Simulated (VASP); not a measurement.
All values below come from PBE GGA, VASP's PBE PAW potentials (set 64) (plane waves; VASP).

Gaps are without spin-orbit coupling.

Q: Order these relaxed crystals by band gap, smallest first: YN, Fm-3m (225); AgCl, Fm-3m (225); C, Fd-3m (227); SiC, F-43m (216).

A: YN, Fm-3m (225) (0.21 eV), AgCl, Fm-3m (225) (0.92 eV), SiC, F-43m (216) (1.37 eV), C, Fd-3m (227) (4.12 eV)
